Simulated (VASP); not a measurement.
OSZICAR of a VASP run on RuSi (B20):

**OSZICAR**
```
...
RMM:  13    -0.127460594543E+02   -0.58384E-07   -0.22911E-05  1698   0.538E-04
 Linear response to external field, progress :
  Direction:   1
       N       E                     dE             d eps       ncg     rms          rms(c)
RMM:   1    -0.102759181784E+02   -0.10276E+02   -0.74499E+01 13145   0.117E+01
RMM:   2    -0.153609208316E+02   -0.50850E+01   -0.30156E-01 11357   0.186E+00    0.788E+00
RMM:   3    -0.159634854780E+02   -0.60256E+00   -0.89155E+00 11026   0.133E+01    0.105E+01
RMM:   4    -0.142796327840E+02    0.16839E+01   -0.96512E-01  8897   0.780E+00    0.280E+00
RMM:   5    -0.145329270481E+02   -0.25329E+00   -0.61918E-01 10844   0.348E+00    0.122E+00
RMM:   6    -0.145408611031E+02   -0.79341E-02   -0.92228E-02 10313   0.150E+00    0.431E-01
RMM:   7    -0.145475125412E+02   -0.66514E-02   -0.37321E-03 11856   0.457E-01    0.328E-01
RMM:   8    -0.145488565056E+02   -0.13440E-02    0.12755E-03 10945   0.233E-01    0.118E-01
RMM:   9    -0.145498847481E+02   -0.10282E-02   -0.81199E-04 12217   0.832E-02    0.397E-02
RMM:  10    -0.145500101635E+02   -0.12542E-03   -0.61609E-04 12110   0.364E-02    0.222E-02
RMM:  11    -0.145497990960E+02    0.21107E-03   -0.21689E-04 11517   0.129E-02    0.898E-03
RMM:  12    -0.145497208523E+02    0.78244E-04    0.14610E-04 11296   0.583E-03    0.400E-03
RMM:  13    -0.145497349682E+02   -0.14116E-04    0.45955E-05 12285   0.303E-03    0.890E-04
RMM:  14    -0.145497383853E+02   -0.34170E-05    0.27016E-05 12818   0.142E-03    0.589E-04
RMM:  15    -0.145497384421E+02   -0.56886E-07    0.34597E-06 12163   0.935E-04    0.101E-04
RMM:  16    -0.145497383546E+02    0.87495E-07    0.53898E-06 11810   0.708E-04    0.608E-05
RMM:  17    -0.145497379730E+02    0.38161E-06    0.27646E-06  9095   0.650E-04    0.448E-05
RMM:  18    -0.145497380488E+02   -0.75766E-07    0.35867E-06  7678   0.637E-04    0.633E-06
 Linear response to external field, progress :
  Direction:   2
       N       E                     dE             d eps       ncg     rms          rms(c)
RMM:   1    -0.102760028273E+02   -0.10276E+02   -0.74500E+01 13145   0.117E+01
RMM:   2    -0.153612212233E+02   -0.50852E+01   -0.30319E-01 11358   0.186E+00    0.786E+00
RMM:   3    -0.160304894244E+02   -0.66927E+00   -0.96887E+00 11009   0.133E+01    0.104E+01
RMM:   4    -0.142850214387E+02    0.17455E+01   -0.98482E-01  8899   0.777E+00    0.280E+00
RMM:   5    -0.145409792692E+02   -0.25596E+00   -0.69512E-01 10849   0.347E+00    0.122E+00
RMM:   6    -0.145386258866E+02    0.23534E-02   -0.77673E-02 10318   0.149E+00    0.426E-01
RMM:   7    -0.145476468634E+02   -0.90210E-02   -0.14559E-02 11829   0.458E-01    0.337E-01
RMM:   8    -0.145484803177E+02   -0.83345E-03   -0.10346E-04 10987   0.227E-01    0.122E-01
RMM:   9    -0.145493920885E+02   -0.91177E-03   -0.11579E-03 12269   0.892E-02    0.492E-02
RMM:  10    -0.145493059435E+02    0.86145E-04    0.31540E-04 11331   0.348E-02    0.232E-02
RMM:  11    -0.145492024142E+02    0.10353E-03   -0.48407E-04 11459   0.194E-02    0.478E-03
RMM:  12    -0.145491615661E+02    0.40848E-04   -0.10241E-04 12096   0.715E-03    0.304E-03
RMM:  13    -0.145491794914E+02   -0.17925E-04   -0.76975E-05 12331   0.344E-03    0.126E-03
RMM:  14    -0.145491763536E+02    0.31378E-05   -0.22692E-05 12564   0.160E-03    0.631E-04
RMM:  15    -0.145491828424E+02   -0.64888E-05   -0.60493E-05 11794   0.102E-03    0.346E-04
RMM:  16    -0.145491795580E+02    0.32844E-05   -0.48996E-05 13105   0.755E-04    0.273E-04
RMM:  17    -0.145491808112E+02   -0.12532E-05   -0.48176E-05 11857   0.661E-04    0.164E-04
RMM:  18    -0.145491794225E+02    0.13887E-05   -0.44015E-05  9128   0.592E-04    0.681E-06
 Linear response to external field, progress :
  Direction:   3
       N       E                     dE             d eps       ncg     rms          rms(c)
RMM:   1    -0.102760661087E+02   -0.10276E+02   -0.74500E+01 13145   0.117E+01
RMM:   2    -0.153613159898E+02   -0.50852E+01   -0.30355E-01 11359   0.186E+00    0.786E+00
RMM:   3    -0.160276561228E+02   -0.66634E+00   -0.96657E+00 11005   0.133E+01    0.104E+01
RMM:   4    -0.142860286376E+02    0.17416E+01   -0.99632E-01  8904   0.777E+00    0.280E+00
RMM:   5    -0.145407454722E+02   -0.25472E+00   -0.69474E-01 10853   0.347E+00    0.122E+00
RMM:   6    -0.145381823658E+02    0.25631E-02   -0.75415E-02 10319   0.149E+00    0.425E-01
RMM:   7    -0.145474813200E+02   -0.92990E-02   -0.14980E-02 11829   0.458E-01    0.338E-01
RMM:   8    -0.145483504163E+02   -0.86910E-03   -0.89768E-04 10992   0.228E-01    0.122E-01
RMM:   9    -0.145492174856E+02   -0.86707E-03   -0.16275E-03 12258   0.890E-02    0.491E-02
RMM:  10    -0.145491121291E+02    0.10536E-03    0.73391E-05 11342   0.347E-02    0.233E-02
RMM:  11    -0.145489927393E+02    0.11939E-03   -0.52389E-04 11400   0.194E-02    0.481E-03
RMM:  12    -0.145489630661E+02    0.29673E-04   -0.18616E-04 12115   0.712E-03    0.317E-03
RMM:  13    -0.145489788690E+02   -0.15803E-04   -0.15462E-04 12341   0.342E-03    0.127E-03
RMM:  14    -0.145489775546E+02    0.13144E-05   -0.99018E-05 12591   0.153E-03    0.627E-04
RMM:  15    -0.145489822514E+02   -0.46968E-05   -0.10906E-04 11861   0.953E-04    0.320E-04
RMM:  16    -0.145489799845E+02    0.22669E-05   -0.10330E-04 13183   0.699E-04    0.258E-04
RMM:  17    -0.145489804946E+02   -0.51002E-06   -0.93193E-05 11833   0.603E-04    0.157E-04
RMM:  18    -0.145489795921E+02    0.90249E-06   -0.95401E-05  9038   0.537E-04    0.107E-05
RMM:  19    -0.145489795631E+02    0.28982E-07   -0.91251E-05  6845   0.520E-04    0.121E-05
RMM:  20    -0.145489794286E+02    0.13452E-06   -0.90268E-05  6575   0.520E-04    0.627E-06
 Linear response DOF=           2
 Linear response progress:
  Degree of freedom:   1/  2
       N       E                     dE             d eps       ncg     rms          rms(c)
RMM:   1    -0.266756811838E-01   -0.26676E-01    0.35093E-02 21187   0.112E+00
RMM:   2    -0.224010652636E-01    0.42746E-02   -0.46770E-03 14173   0.258E-01    0.151E-01
RMM:   3    -0.224333973638E-01   -0.32332E-04   -0.89597E-04 14058   0.120E-01    0.113E-01
RMM:   4    -0.223996022949E-01    0.33795E-04   -0.32806E-04 13801   0.869E-02    0.611E-02
RMM:   5    -0.224637105961E-01   -0.64108E-04   -0.12134E-04 14337   0.411E-02    0.135E-02
RMM:   6    -0.224583678562E-01    0.53427E-05   -0.13992E-05 15163   0.133E-02    0.520E-03
RMM:   7    -0.224529843535E-01    0.53835E-05   -0.37093E-08 15960   0.499E-03    0.204E-03
RMM:   8    -0.224524043428E-01    0.58001E-06   -0.21471E-07 14872   0.194E-03    0.151E-03
RMM:   9    -0.224520096928E-01    0.39465E-06    0.11543E-06 14531   0.119E-03    0.644E-04
RMM:  10    -0.224519900956E-01    0.19597E-07    0.23606E-08 15458   0.474E-04    0.309E-04
RMM:  11    -0.224520744732E-01   -0.84378E-07    0.42192E-08 15262   0.216E-04    0.800E-05
RMM:  12    -0.224521359621E-01   -0.61489E-07    0.26663E-08 17930   0.968E-05    0.379E-05
RMM:  13    -0.224521438538E-01   -0.78917E-08    0.28458E-08 15397   0.504E-05    0.198E-05
 Linear response progress:
  Degree of freedom:   2/  2
       N       E                     dE             d eps       ncg     rms          rms(c)
RMM:   1    -0.562899326306E+00   -0.56290E+00    0.42858E+00  9694   0.424E+01
RMM:   2    -0.679415580416E+00   -0.11652E+00   -0.17841E-01 14452   0.237E+00    0.209E-01
RMM:   3    -0.680322389720E+00   -0.90681E-03   -0.39250E-03 15619   0.261E-01    0.120E-01
RMM:   4    -0.680107866223E+00    0.21452E-03   -0.83475E-04 15502   0.147E-01    0.881E-02
RMM:   5    -0.679941551726E+00    0.16631E-03   -0.35892E-04 15143   0.932E-02    0.231E-02
RMM:   6    -0.679864223031E+00    0.77329E-04   -0.38184E-05 19042   0.310E-02    0.141E-02
RMM:   7    -0.679838853856E+00    0.25369E-04   -0.22437E-05 16895   0.880E-03    0.646E-03
RMM:   8    -0.679833297458E+00    0.55564E-05   -0.70915E-06 16396   0.494E-03    0.249E-03
RMM:   9    -0.679834430199E+00   -0.11327E-05   -0.40987E-06 16070   0.315E-03    0.160E-03
RMM:  10    -0.679836367462E+00   -0.19373E-05   -0.42418E-06 16491   0.166E-03    0.771E-04
RMM:  11    -0.679840190782E+00   -0.38233E-05   -0.21327E-06 19484   0.734E-04    0.155E-04
RMM:  12    -0.679839693662E+00    0.49712E-06   -0.16623E-06 17453   0.396E-04    0.997E-05
RMM:  13    -0.679839724400E+00   -0.30738E-07   -0.11539E-06 20162   0.250E-04    0.779E-05
RMM:  14    -0.679839827396E+00   -0.10300E-06   -0.82123E-07 18187   0.181E-04    0.306E-05
RMM:  15    -0.679839778122E+00    0.49274E-07   -0.53971E-07 17675   0.154E-04    0.133E-05
RMM:  16    -0.679839780231E+00   -0.21090E-08   -0.30466E-07 19130   0.125E-04    0.414E-06
RMM:  17    -0.679839779411E+00    0.81934E-09   -0.28076E-07 20230   0.112E-04    0.166E-06
RMM:  18    -0.679839769275E+00    0.10137E-07   -0.18155E-07 19249   0.104E-04    0.144E-06
RMM:  19    -0.679839773840E+00   -0.45652E-08   -0.15362E-07 18486   0.998E-05    0.517E-07
RMM:  20    -0.679839774939E+00   -0.10992E-08   -0.12703E-07 18149   0.972E-05    0.433E-07
RMM:  21    -0.679839776902E+00   -0.19625E-08   -0.11747E-07 17583   0.954E-05    0.366E-07
RMM:  22    -0.679839776626E+00    0.27526E-09   -0.10347E-07 17838   0.944E-05    0.339E-07
RMM:  23    -0.679839778622E+00   -0.19957E-08   -0.96437E-08 18356   0.937E-05    0.223E-07
 Linear response finished
```

Question: Which electronic solver shows in the log?

Answer: The lines are labelled RMM (RMM-DIIS). They belong to the linear-response steps, so they don't tell the ALGO of the ground-state run. The INCAR had ALGO = Normal, which uses blocked Davidson for the ground state.

Question: Did the electronic steps converge, and does that make the dielectric response reliable?

Answer: The calculation finished, but not every loop got its energy change below EDIFF. The loops for the ionic degrees of freedom did, while those for the external field stopped with last changes still above it. Finishing also says nothing of the k-mesh: on the 6×6×6 mesh used here, the dielectric response isn't converged. The run had EDIFF = 1E-8, NELM = 100 (LDA (Ceperley-Alder, Perdew-Zunger), plane waves, VASP's LDA PAW potentials (set 64)).

The compound is RuSi in the B20 structure. It was relaxed first.
